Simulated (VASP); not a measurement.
# TlNi2S2 (P1) in VASP: single point with r2SCAN

Aim: the single point of TlNi2S2 with r2SCAN.

All numbers are computed with VASP 6.6.1; they aren't measurements. Logs are shortened: lines on timing, memory, paths and dates and some standing lists are left out, and cuts for length are marked.

### 1 The cell of the first run

The typed cell holds 10 atoms: a = 6.781 Å, b = 3.755 Å, c = 7.425 Å, α = 88.48°, β = 71.84°, γ = 104.09°.

### 2 Single point, r2SCAN

Contents of POSCAR:

```
TlNi2S2
1.0
   -1.7642380000      1.9846210000      6.2395980000
    3.7539780000      0.0487370000      0.0524890000
    0.0974740000      7.4224730000      0.1821720000
Ni S Tl
4 4 2
Direct
    0.5137840000      0.2569490000      0.6155950000
    0.4896170000      0.1816640000      0.1148790000
    0.5027130000      0.7939850000      0.8679680000
    0.4608340000      0.7333160000      0.3800360000
    0.7124000000      0.3566970000      0.3043990000
    0.7377980000      0.4149190000      0.8132140000
    0.2945500000      0.6339950000      0.1674620000
    0.2713660000      0.6090560000      0.6995020000
    0.9760500000      0.0038730000      0.9800980000
    0.0294450000      0.0289250000      0.4931870000
```

Contents of INCAR.step1:

```
SYSTEM = TlNi2S2
PREC = Accurate
ENCUT = 520
ISMEAR = 1
SIGMA = 0.0436
LREAL = .False.
LASPH = .True.
NELM = 80
NBANDS = 56
GGA = PE
ALGO = Normal
EDIFF = 1E-4
LWAVE = .True.
LCHARG = .False.
```

Contents of INCAR.step2:

```
SYSTEM = TlNi2S2
PREC = Accurate
ENCUT = 520
EDIFF = 1E-7
ISMEAR = 1
SIGMA = 0.0436
LREAL = .False.
LASPH = .True.
NELM = 80
ALGO = Normal
ISIF = 2
LWAVE = .False.
LCHARG = .True.
METAGGA = R2SCAN
LMIXTAU = .True.
LELF = .True.
LVHAR = .True.
NBANDS = 56
ISTART = 1
```

Contents of KPOINTS:

```
Automatic mesh
0
Gamma
  3 5 3
  0.5 0.5 0
```

Potentials or basis: VASP PAW PBE potentials, release 64 (Ni, S, Tl_d).

On the command line:

```sh
$ cat potpaw_PBE.64/Ni/POTCAR potpaw_PBE.64/S/POTCAR potpaw_PBE.64/Tl_d/POTCAR > POTCAR
$ cp INCAR.step1 INCAR
$ mpirun -np 1 vasp_std > vasp.out
$ cp INCAR.step2 INCAR
$ mpirun -np 1 vasp_std > vasp.out
```

OUTCAR:

```text
SYSTEM = TlNi2S2
   PREC = Accurate
   ENCUT = 520
   EDIFF = 1E-7
   ISMEAR = 1
   LREAL = .False.
   LASPH = .True.
   NELM = 80
   ISIF = 2
   METAGGA = R2SCAN
   ISTART = 1

 ion  position               nearest neighbor table
   1  0.514  0.257  0.616-   5 2.25   8 2.30   6 2.41   3 2.49   8 2.52   4 2.63   4 2.70   3 2.79
                            10 3.59
   2  0.490  0.182  0.115-   7 2.11   6 2.33   5 2.36   3 2.36   7 2.37   4 2.48   3 2.87   4 2.89
                             9 3.37  10 3.40
   3  0.503  0.794  0.868-   7 2.20   8 2.29   6 2.34   2 2.36   6 2.42   1 2.49   1 2.79   2 2.87
                             9 3.48
   4  0.461  0.733  0.380-   7 2.20   8 2.29   5 2.42   5 2.47   2 2.48   1 2.63   1 2.70   2 2.89
                            10 3.25  10 3.29
   5  0.712  0.357  0.304-   1 2.25   2 2.36   4 2.42   4 2.47   9 3.06   9 3.13  10 3.34
   6  0.738  0.415  0.813-   2 2.33   3 2.34   1 2.41   3 2.42   9 2.95   9 2.98  10 3.07  10 3.21

   7  0.295  0.634  0.167-   2 2.11   4 2.20   3 2.20   2 2.37  10 3.04  10 3.17   9 3.43   9 3.43

   8  0.271  0.609  0.700-   4 2.29   3 2.29   1 2.30   1 2.52   9 2.91   9 3.09  10 3.13  10 3.20

   9  0.976  0.004  0.980-   8 2.91   6 2.95   6 2.98   5 3.06   8 3.09   5 3.13   2 3.37   7 3.43
                             7 3.43   3 3.48  10 3.52  10 3.94
  10  0.029  0.029  0.493-   7 3.04   6 3.07   8 3.13   7 3.17   8 3.20   6 3.21   4 3.25   4 3.29
                             5 3.34   2 3.40   9 3.52   1 3.59   9 3.94

  LATTYP: Found a triclinic cell.
 ALAT       =    13.1619958720
 B/A-ratio  =     1.0087673120
 C/A-ratio  =     1.4551043656
 COS(alpha) =     0.0098842473
 COS(beta)  =     0.6086401618
 COS(gamma) =     0.7977350722

  Lattice vectors:

 A1 = (  -0.2255020000,  -4.0179790000, -12.5316850000)
 A2 = (   3.6259500000,   3.4532310000, -12.2970240000)
 A3 = (  -5.9386660000, -16.9270410000,  -6.7089200000)

Analysis of symmetry for initial positions (statically):
=====================================================================
 Subroutine PRICEL returns:
 Original cell was already a primitive cell.

 Routine SETGRP: Setting up the symmetry group for a
 triclinic supercell.

 Subroutine GETGRP returns: Found  1 space group operations
 (whereof  1 operations were pure point group operations)
 out of a pool of  2 trial point group operations.

The static configuration has the point symmetry C_1 .

Analysis of symmetry for dynamics (positions and initial velocities):
=====================================================================
 Subroutine PRICEL returns:
 Original cell was already a primitive cell.

 Routine SETGRP: Setting up the symmetry group for a
 triclinic supercell.

 Subroutine GETGRP returns: Found  1 space group operations
 (whereof  1 operations were pure point group operations)
 out of a pool of  2 trial point group operations.

The dynamic configuration has the point symmetry C_1 .

 Subroutine INISYM returns: Found  1 space group operations
 (whereof  1 operations are pure point group operations),
 and found     1 'primitive' translations

----------------------------------------------------------------------------------------

                                     Primitive cell

  volume of cell :     173.1539

  direct lattice vectors                    reciprocal lattice vectors
    -1.764238000  1.984621000  6.239598000    -0.002198736 -0.003919943  0.160891857
     3.753978000  0.048737000  0.052489000     0.265380738 -0.005368597  0.076743632
     0.097474000  7.422473000  0.182172000    -0.001154629  0.135809352 -0.043523178

  length of vectors
     6.781138506  3.754661265  7.425348022     0.160954621  0.276306611  0.142617602

  position of ions in fractional coordinates (direct lattice)
     0.513784000  0.256949000  0.615595000
     0.489617000  0.181664000  0.114879000
     0.502713000  0.793985000  0.867968000
     0.460834000  0.733316000  0.380036000
     0.712400000  0.356697000  0.304399000
     0.737798000  0.414919000  0.813214000
     0.294550000  0.633995000  0.167462000
     0.271366000  0.609056000  0.699502000
     0.976050000  0.003873000  0.980098000
     0.029445000  0.028925000  0.493187000

  ion indices of the primitive-cell ions
   primitive index   ion index
                 1           1
                 2           2
                 3           3
                 4           4
                 5           5
                 6           6
                 7           7
                 8           8
                 9           9
                10          10

----------------------------------------------------------------------------------------

 KPOINTS: Automatic mesh

Automatic generation of k-mesh.
 Grid dimensions read from file:
 generate k-points for:    3    5    3

 Generating k-lattice:

  Cartesian coordinates                     Fractional coordinates (reciprocal lattice)
    -0.000732912 -0.001306648  0.053630619     0.333333333 -0.000000000  0.000000000
     0.053076148 -0.001073719  0.015348726     0.000000000  0.200000000  0.000000000
    -0.000384876  0.045269784 -0.014507726    -0.000000000 -0.000000000  0.333333333

  Length of vectors
     0.053651540  0.055261322  0.047539201

  Shift w.r.t. Gamma in fractional coordinates (k-lattice)
     0.500000000  0.500000000  0.000000000

 Subroutine IBZKPT returns following result:
 ===========================================

 Found     23 irreducible k-points:

 Following reciprocal coordinates:
            Coordinates               Weight
  0.166667  0.100000  0.000000      2.000000
  0.500000  0.100000  0.000000      2.000000
 -0.166667  0.100000  0.000000      2.000000
  0.166667  0.300000 -0.000000      2.000000
  0.500000  0.300000  0.000000      2.000000
 -0.166667  0.300000  0.000000      2.000000
[... 15 lines left out ...]
  0.500000 -0.100000  0.333333      2.000000
 -0.166667 -0.100000  0.333333      2.000000
   k-points           NKPTS =     23   k-points in BZ     NKDIM =     23   number of bands    NBANDS=     56
   number of dos      NEDOS =    301   number of ions     NIONS =     10
   total plane-waves  NPLWV =  78400
   dimension x,y,z NGX =    50 NGY =   28 NGZ =   56
   dimension x,y,z NGXF=   100 NGYF=   56 NGZF=  112
   ions per type =               4   4   2
   NGX,Y,Z   is equivalent  to a cutoff of  12.26, 12.40, 12.54 a.u.
   NGXF,Y,Z  is equivalent  to a cutoff of  24.52, 24.80, 25.08 a.u.
 SYSTEM =  TlNi2S2
   PREC   = accura    normal or accurate (medium, high low for compatibility)
   ISTART =      1    job   : 0-new  1-cont  2-samecut
   ICHARG =      0    charge: 1-file 2-atom 10-const
   ISPIN  =      1    spin polarized calculation?
   LNONCOLLINEAR =      F non collinear calculations
   LSORBIT =      F    spin-orbit coupling
   LASPH  =      T    aspherical Exc in radial PAW
   ENCUT  =  520.0 eV  38.22 Ry    6.18 a.u.  12.61  6.98 13.81*2*pi/ulx,y,z
   NELM   =     80;   NELMIN=  2; NELMDL=  0     # of ELM steps
   EDIFF  = 0.1E-06   stopping-criterion for ELM
   LREAL  =      F    real-space projection
   EDIFFG = 0.1E-05   stopping-criterion for IOM
   NSW    =      0    number of steps for IOM
   IBRION =     -1    ionic relax: 0-MD 1-quasi-New 2-CG
   NFREE  =      0    steps in history (QN), initial steepest desc. (CG)
   ISIF   =      2    stress and relaxation
   ISYM   =      2    0-nonsym 1-usesym 2-fastsym
   POTIM  = 0.5000    time-step for ionic-motion
   TEBEG  =    0.0;   TEEND  =   0.0 temperature during run
   PSTRESS=    0.0 pullay stress
   NELECT =      90.0000    total number of electrons
   NUPDOWN=      -1.0000    fix difference up-down
   EMIN   =  10.00;   EMAX   =-10.00  energy-range for DOS
   EFERMI =   0.00;   METHOD = LEGACY
   ISMEAR =     1;   SIGMA  =   0.04  broadening in eV -4-tet -1-fermi 0-gaus
   EFERMI_NEDOS =   21; number of points for ismear=-14 and -15
   IALGO  =     38    algorithm
   IMIX   =      4    mixing-type and parameters
     AMIX     =   0.40;   BMIX     =  1.00
     AMIX_MAG =   1.60;   BMIX_MAG =  1.00
  volume/ion in A,a.u.               =      17.32       116.85
  Fermi-wavevector in a.u.,A,eV,Ry     =   1.316270  2.487389 23.572995  1.732566
  Thomas-Fermi vector in A             =   2.446394
   LORBIT       =      0    0 simple, 1 ext, 2 COOP (PROOUT), +10 PAW based schemes
   METAGGA = R2SCAN    functional components
   LHFCALC =     F    Hartree Fock is set to
   AEXX    =    0.0000 exact exchange contribution
   IVDW    =     0    specifies the selected vdW correction
   LEPSILON=     F    determine dielectric tensor
   LRPA    =     F    only Hartree local field effects (RPA)
 non-spin polarized calculation
 Methfessel and Paxton  Order N= 1 SIGMA  =   0.04
  energy-cutoff  :      520.00
  volume of cell :      173.15
 maximum number of plane-waves:      4687
   NGX = 25   NGY = 13   NGZ = 27

 number of electron      89.9999986 magnetization

 Free energy of the ion-electron system (eV)
  ---------------------------------------------------
  ext. energy  EPLUGINS =         0.00000000
  ---------------------------------------------------
  free energy    TOTEN  =      -188.81411949 eV

  energy without entropy =     -188.81333855  energy(sigma->0) =     -188.81385918

 E-fermi :   7.0260     XC(G=0): -11.5644

 val. band max:        7.0196389350   @ k =   0.1667  -0.3000   0.3333
 cond. band min:       7.0287209577   @ k =   0.1667   0.1000   0.3333
 fundamental gap:      0.0090820227
 Fermi energy:         7.0259764084

 k-point     1 :       0.1667    0.1000    0.0000
  band No.  band energies     occupation
      1      -8.2219      2.00000
      2      -7.4695      2.00000
      3      -7.1683      2.00000
      4      -6.9718      2.00000
      5      -4.7445      2.00000
      6      -4.6398      2.00000
[... 1346 lines left out ...]
     55      12.6526      0.00000
     56      13.2297      0.00000

------------------------ aborting loop because EDIFF is reached ----------------------------------------

  FORCE on cell =-STRESS in cart. coord.  units (eV):
  Direction    XX          YY          ZZ          XY          YZ          ZX
  --------------------------------------------------------------------------------------
  -------------------------------------------------------------------------------------
  Total        0.2403413     -0.7236178     -1.7023501     -0.5999470     -1.2613611      0.4691774
  in kB        2.2238564     -6.6955705    -15.7516923     -5.5512555    -11.6712609      4.3412559
  external PRESSURE =      -6.7411354 kB  Pullay stress =       0.0000000 kB

 VOLUME and BASIS-vectors are now :
 -----------------------------------------------------------------------------
  energy-cutoff  :      520.00
  volume of cell :      173.15
      direct lattice vectors                 reciprocal lattice vectors
    -1.764238000  1.984621000  6.239598000    -0.002198736 -0.003919943  0.160891857
     3.753978000  0.048737000  0.052489000     0.265380738 -0.005368597  0.076743632
     0.097474000  7.422473000  0.182172000    -0.001154629  0.135809352 -0.043523178

 POSITION                                       TOTAL-FORCE (eV/Angst)
 -----------------------------------------------------------------------------------
      0.11815      5.60143      3.33144         0.121706     -0.046809      0.143838
     -0.17064      1.83324      3.08548         1.634926      0.463024      0.976574
      2.17830      7.47886      3.33652        -0.618683     -0.561020      0.047244
      1.97687      3.77113      2.98314        -0.117382      0.531903      0.425549
      0.11186      3.69062      4.51927        -0.005890      0.279115     -1.842531
      0.33521      7.52053      4.77349        -0.392774     -0.485485     -2.188080
      1.87667      1.85845      1.90166        -0.705100     -0.114482      0.400259
      1.87581      5.76028      1.85261         0.227228     -0.423610      2.237812
     -1.61191      9.21203      6.26891        -0.108989      0.644350      0.097813
      0.10471      3.72051      0.27509        -0.035041     -0.286986     -0.298479
 -----------------------------------------------------------------------------------
    total drift:                               -0.006023     -0.005912      0.014012

  FREE ENERGIE OF THE ION-ELECTRON SYSTEM (eV)
  ---------------------------------------------------
  free  energy   TOTEN  =      -188.8141194893 eV

  energy  without entropy=     -188.8133385465  energy(sigma->0) =     -188.81385918
```

Run time: 20 min. Hardware: 1 thread of Intel Xeon 8259CL, shared host; peak memory 0.4 GiB.

What came out:

```
Free energy            : -188.8141 eV
Pressure               : -0.7 GPa
Largest force          : 2.289 eV/Å
Band gap on the k mesh : zero (bands 45 and 46 overlap by 0.30 eV)
```

Forces in eV/Å, atoms in the order of the input:
```
Ni   0.122 -0.047  0.144
Ni   1.635  0.463  0.977
Ni  -0.619 -0.561  0.047
Ni  -0.117  0.532  0.426
S   -0.006  0.279 -1.843
S   -0.393 -0.485 -2.188
S   -0.705 -0.114  0.400
S    0.227 -0.424  2.238
Tl  -0.109  0.644  0.098
Tl  -0.035 -0.287 -0.298
```

Levels at points of the mesh, in eV from the Fermi level:
```tsv
k point	band 43	band 44	band 45	band 46	band 47	band 48
(0.50, 0.50, 0.00)	-0.50	-0.36	-0.12	0.24	0.42	0.46
```

Caveat: the PAW data sets were made with another functional, which shifts forces and pressure a little; spin-orbit coupling is left out, which moves the levels of the heavy elements; the run has no spin polarisation. With open d or f shells a metallic result of r2SCAN can be an artefact of self-interaction; +U or a hybrid may open a gap.
